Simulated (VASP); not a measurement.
OSZICAR of a VASP run on KMgF$_{3}$ (cubic perovskite):

OSZICAR:
```
...
RMM:   6    -0.109759103570E+03   -0.18872E-02   -0.16562E-02  1621   0.273E-01
RMM:   7    -0.109759641593E+03   -0.53802E-03    0.74789E-04  1589   0.139E-01
RMM:   8    -0.109759770457E+03   -0.12886E-03   -0.15575E-03  1523   0.755E-02
RMM:   9    -0.109759806590E+03   -0.36133E-04    0.51504E-04  1490   0.456E-02
RMM:  10    -0.109759811441E+03   -0.48509E-05    0.10757E-04  1438   0.295E-02
RMM:  11    -0.109759814453E+03   -0.30120E-05   -0.10788E-03  1435   0.226E-02
RMM:  12    -0.109759813901E+03    0.55197E-06   -0.14217E-03  1431   0.189E-02
RMM:  13    -0.109759815235E+03   -0.13339E-05   -0.18219E-03  1429   0.169E-02
RMM:  14    -0.109759814890E+03    0.34488E-06   -0.22589E-03  1424   0.159E-02
RMM:  15    -0.109759815667E+03   -0.77773E-06   -0.12617E-03  1436   0.153E-02
RMM:  16    -0.109759815165E+03    0.50238E-06   -0.18317E-03  1417   0.150E-02
RMM:  17    -0.109759815874E+03   -0.70904E-06   -0.17159E-03  1406   0.148E-02
 Linear response to external field (no local field effect), progress :
  Direction:   1
       N       E                     dE             d eps       ncg     rms          rms(c)
RMM:   1    -0.182855256090E+00   -0.18286E+00   -0.27817E-01  1566   0.289E+00
RMM:   2    -0.183470366146E+00   -0.61511E-03   -0.18137E-02  1558   0.601E-01
RMM:   3    -0.184839300681E+00   -0.13689E-02   -0.33614E-03  1624   0.188E-01
RMM:   4    -0.185082013073E+00   -0.24271E-03   -0.54372E-04  1659   0.753E-02
RMM:   5    -0.185125795573E+00   -0.43782E-04   -0.12701E-04  1615   0.331E-02
RMM:   6    -0.185134347904E+00   -0.85523E-05   -0.22800E-05  1391   0.146E-02
RMM:   7    -0.185136094865E+00   -0.17470E-05   -0.44421E-06  1305   0.689E-03
RMM:   8    -0.185136489931E+00   -0.39507E-06   -0.23834E-06  1362   0.352E-03
RMM:   9    -0.185136557555E+00   -0.67624E-07   -0.59285E-07  1324   0.158E-03
RMM:  10    -0.185136571551E+00   -0.13996E-07    0.26137E-07  1336   0.958E-04
RMM:  11    -0.185136574747E+00   -0.31963E-08   -0.66737E-08  1276   0.640E-04
 Linear response to external field (no local field effect), progress :
  Direction:   2
       N       E                     dE             d eps       ncg     rms          rms(c)
RMM:   1    -0.213774413256E+00   -0.21377E+00   -0.37311E-01  1558   0.307E+00
RMM:   2    -0.214738444654E+00   -0.96403E-03   -0.21244E-02  1618   0.683E-01
RMM:   3    -0.216390322899E+00   -0.16519E-02   -0.38143E-03  1674   0.220E-01
RMM:   4    -0.216697565082E+00   -0.30724E-03   -0.64565E-04  1715   0.902E-02
RMM:   5    -0.216752660240E+00   -0.55095E-04   -0.15667E-04  1655   0.395E-02
RMM:   6    -0.216763798533E+00   -0.11138E-04   -0.27872E-05  1479   0.178E-02
RMM:   7    -0.216766138367E+00   -0.23398E-05   -0.69456E-06  1406   0.840E-03
RMM:   8    -0.216766676784E+00   -0.53842E-06   -0.74488E-07  1469   0.429E-03
RMM:   9    -0.216766767866E+00   -0.91082E-07   -0.98077E-07  1421   0.193E-03
RMM:  10    -0.216766786693E+00   -0.18826E-07   -0.30178E-07  1421   0.115E-03
RMM:  11    -0.216766790452E+00   -0.37594E-08   -0.52387E-08  1386   0.766E-04
 Linear response to external field (no local field effect), progress :
  Direction:   3
       N       E                     dE             d eps       ncg     rms          rms(c)
RMM:   1    -0.212740866019E+00   -0.21274E+00   -0.36494E-01  1495   0.305E+00
RMM:   2    -0.213314231869E+00   -0.57337E-03   -0.20315E-02  1544   0.615E-01
RMM:   3    -0.214896553811E+00   -0.15823E-02   -0.32795E-03  1575   0.184E-01
RMM:   4    -0.215167313842E+00   -0.27076E-03   -0.59233E-04  1613   0.759E-02
RMM:   5    -0.215220121002E+00   -0.52807E-04   -0.15481E-04  1497   0.324E-02
RMM:   6    -0.215229670695E+00   -0.95497E-05   -0.22928E-05  1339   0.144E-02
RMM:   7    -0.215231673702E+00   -0.20030E-05   -0.96007E-06  1262   0.678E-03
RMM:   8    -0.215232119520E+00   -0.44582E-06   -0.61368E-06  1306   0.361E-03
RMM:   9    -0.215232200772E+00   -0.81252E-07   -0.24262E-06  1279   0.167E-03
RMM:  10    -0.215232216303E+00   -0.15531E-07   -0.57560E-07  1280   0.104E-03
RMM:  11    -0.215232219204E+00   -0.29012E-08    0.13450E-08  1236   0.747E-04
 Linear response to external field, progress :
  Direction:   1
       N       E                     dE             d eps       ncg     rms          rms(c)
RMM:   1    -0.203084191984E+00   -0.20308E+00   -0.33835E-01  3075   0.300E+00
RMM:   2    -0.203840597026E+00   -0.75641E-03   -0.19849E-02  3023   0.625E-01    0.801E-01
RMM:   3    -0.195932647820E+00    0.79079E-02   -0.16375E-02  2656   0.755E-01    0.423E-01
RMM:   4    -0.202822394079E+00   -0.68897E-02   -0.81258E-03  2730   0.611E-01    0.136E-01
RMM:   5    -0.208569696398E+00   -0.57473E-02   -0.19718E-03  2990   0.255E-01    0.280E-02
RMM:   6    -0.208979494977E+00   -0.40980E-03   -0.28005E-04  3124   0.715E-02    0.230E-02
RMM:   7    -0.209426393406E+00   -0.44690E-03   -0.61707E-05  2959   0.366E-02    0.507E-03
RMM:   8    -0.209421459951E+00    0.49335E-05   -0.22539E-05  3155   0.169E-02    0.117E-03
RMM:   9    -0.209438020836E+00   -0.16561E-04   -0.32413E-06  3365   0.683E-03    0.838E-04
RMM:  10    -0.209439999246E+00   -0.19784E-05   -0.99705E-07  3206   0.293E-03    0.460E-04
RMM:  11    -0.209441565040E+00   -0.15658E-05   -0.62647E-07  3037   0.155E-03    0.645E-05
RMM:  12    -0.209440906949E+00    0.65809E-06   -0.40230E-07  2809   0.924E-04    0.717E-05
RMM:  13    -0.209441312242E+00   -0.40529E-06   -0.12095E-07  2654   0.654E-04    0.318E-05
RMM:  14    -0.209441482083E+00   -0.16984E-06   -0.17341E-07  2552   0.533E-04    0.131E-05
RMM:  15    -0.209441578184E+00   -0.96101E-07   -0.97166E-08  2392   0.479E-04    0.275E-06
 Linear response to external field, progress :
  Direction:   2
       N       E                     dE             d eps       ncg     rms          rms(c)
RMM:   1    -0.203092097091E+00   -0.20309E+00   -0.33843E-01  3075   0.300E+00
RMM:   2    -0.203840195371E+00   -0.74810E-03   -0.19859E-02  3029   0.623E-01    0.801E-01
RMM:   3    -0.195954553200E+00    0.78856E-02   -0.16539E-02  2655   0.754E-01    0.423E-01
RMM:   4    -0.202823658873E+00   -0.68691E-02   -0.80702E-03  2730   0.609E-01    0.136E-01
RMM:   5    -0.208573395534E+00   -0.57497E-02   -0.19150E-03  2979   0.253E-01    0.279E-02
RMM:   6    -0.208980313561E+00   -0.40692E-03   -0.27778E-04  3119   0.707E-02    0.228E-02
RMM:   7    -0.209423166609E+00   -0.44285E-03   -0.59990E-05  2954   0.362E-02    0.494E-03
RMM:   8    -0.209421340973E+00    0.18256E-05   -0.14716E-05  3148   0.167E-02    0.108E-03
RMM:   9    -0.209437967344E+00   -0.16626E-04   -0.51438E-06  3377   0.694E-03    0.846E-04
RMM:  10    -0.209439668928E+00   -0.17016E-05    0.10476E-08  3199   0.294E-03    0.535E-04
RMM:  11    -0.209441637823E+00   -0.19689E-05   -0.33836E-07  3044   0.156E-03    0.694E-05
RMM:  12    -0.209440753129E+00    0.88469E-06   -0.20808E-07  2847   0.925E-04    0.596E-05
RMM:  13    -0.209441150586E+00   -0.39746E-06   -0.14251E-08  2654   0.642E-04    0.191E-05
RMM:  14    -0.209441212856E+00   -0.62270E-07   -0.72343E-08  2472   0.521E-04    0.197E-05
RMM:  15    -0.209441395415E+00   -0.18256E-06   -0.79495E-08  2397   0.471E-04    0.104E-05
RMM:  16    -0.209441386570E+00    0.88453E-08   -0.53423E-08  2107   0.447E-04    0.262E-06
 Linear response to external field, progress :
  Direction:   3
       N       E                     dE             d eps       ncg     rms          rms(c)
RMM:   1    -0.203194288250E+00   -0.20319E+00   -0.33945E-01  3065   0.300E+00
RMM:   2    -0.203842899296E+00   -0.64861E-03   -0.19992E-02  3006   0.621E-01    0.801E-01
RMM:   3    -0.195953252056E+00    0.78896E-02   -0.16424E-02  2653   0.753E-01    0.423E-01
RMM:   4    -0.202832053009E+00   -0.68788E-02   -0.80956E-03  2726   0.609E-01    0.136E-01
RMM:   5    -0.208577754127E+00   -0.57457E-02   -0.19179E-03  2973   0.252E-01    0.280E-02
RMM:   6    -0.208982729093E+00   -0.40497E-03   -0.26553E-04  3107   0.694E-02    0.226E-02
RMM:   7    -0.209420095699E+00   -0.43737E-03   -0.58653E-05  2952   0.356E-02    0.470E-03
RMM:   8    -0.209421503416E+00   -0.14077E-05   -0.18254E-05  3138   0.162E-02    0.124E-03
RMM:   9    -0.209437705676E+00   -0.16202E-04   -0.49271E-06  3338   0.668E-03    0.952E-04
RMM:  10    -0.209439629185E+00   -0.19235E-05    0.15841E-06  3196   0.288E-03    0.548E-04
RMM:  11    -0.209441671168E+00   -0.20420E-05   -0.53510E-07  3046   0.159E-03    0.669E-05
RMM:  12    -0.209440974354E+00    0.69681E-06   -0.25377E-07  2834   0.932E-04    0.470E-05
RMM:  13    -0.209441338198E+00   -0.36384E-06   -0.20063E-07  2629   0.658E-04    0.215E-05
RMM:  14    -0.209441435404E+00   -0.97205E-07   -0.17854E-07  2442   0.535E-04    0.185E-05
RMM:  15    -0.209441513632E+00   -0.78228E-07   -0.16426E-07  2326   0.483E-04    0.113E-05
RMM:  16    -0.209441637874E+00   -0.12424E-06   -0.21951E-07  2217   0.461E-04    0.927E-06
```

Problem. Which electronic solver shows in the log?

Solution. It is RMM-DIIS, which VASP uses here for the linear response (LEPSILON = .TRUE.). These lines don't tell the ground state's solver: the INCAR had ALGO = Normal, which is blocked Davidson.

Problem. Did the linear response converge, and is the last E in the log the crystal's total energy?

Solution. The run converged: each loop shown ended well before the limit of NELM = 100 steps. The last E belongs to the response to an external field and isn't the total energy. The run was set up with EDIFF = 1E-8 (PBEsol GGA, plane waves, VASP's PBE PAW potentials (set 64)).

The compound is KMgF3 in the cubic perovskite structure. It was relaxed first.
